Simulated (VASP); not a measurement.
OSZICAR of a VASP run on CaF$_{2}$ (fluorite):

### OSZICAR
```
       N       E                     dE             d eps       ncg     rms          rms(c)
DAV:   1     0.244747928430E+03    0.24475E+03   -0.15584E+04   512   0.175E+03
DAV:   2    -0.622440601804E+01   -0.25097E+03   -0.24584E+03   632   0.429E+02
DAV:   3    -0.176003242541E+02   -0.11376E+02   -0.11364E+02   656   0.102E+02
DAV:   4    -0.180056328228E+02   -0.40531E+00   -0.40527E+00   824   0.142E+01
DAV:   5    -0.180086348304E+02   -0.30020E-02   -0.30020E-02   656   0.132E+00    0.805E+00
DAV:   6    -0.166560324484E+02    0.13526E+01   -0.65556E+00   520   0.200E+01    0.290E+00
DAV:   7    -0.166508669159E+02    0.51655E-02   -0.19445E-01   664   0.400E+00    0.160E+00
DAV:   8    -0.166645379813E+02   -0.13671E-01   -0.35300E-02   576   0.243E+00    0.202E-01
DAV:   9    -0.166674745226E+02   -0.29365E-02   -0.65692E-03   624   0.748E-01    0.117E-01
DAV:  10    -0.166681604448E+02   -0.68592E-03   -0.10497E-03   680   0.279E-01    0.558E-02
DAV:  11    -0.166681964873E+02   -0.36043E-04   -0.22521E-04   560   0.160E-01    0.842E-03
DAV:  12    -0.166682016562E+02   -0.51688E-05   -0.15226E-05   736   0.353E-02    0.325E-03
DAV:  13    -0.166682021452E+02   -0.48902E-06   -0.13922E-06   592   0.112E-02    0.816E-04
DAV:  14    -0.166682021108E+02    0.34343E-07   -0.12374E-07   592   0.265E-03
   1 F= -.10423070E+02 E0= -.10423070E+02  d E =-.104231E+02
```

Problem. Which electronic solver shows in the log?

Solution. It is blocked Davidson (ALGO = Normal, or the opening steps of other solvers). The INCAR had ALGO = Normal.

Problem. Can the final energy be trusted as converged?

Solution. Self-consistency was reached. It stopped with EDIFF = 1E-7, NELM = 100, NSW = 40 and EDIFFG = -0.01 after 1 ionic step (PBE GGA, plane waves, VASP's PBE PAW potentials (set 64)).

The compound is CaF2 in the fluorite structure. It was relaxed first under an external pressure of 30 GPa, which this run keeps. F and E0 in the last line are therefore enthalpies: the energy of -16.668 eV plus the pV term.
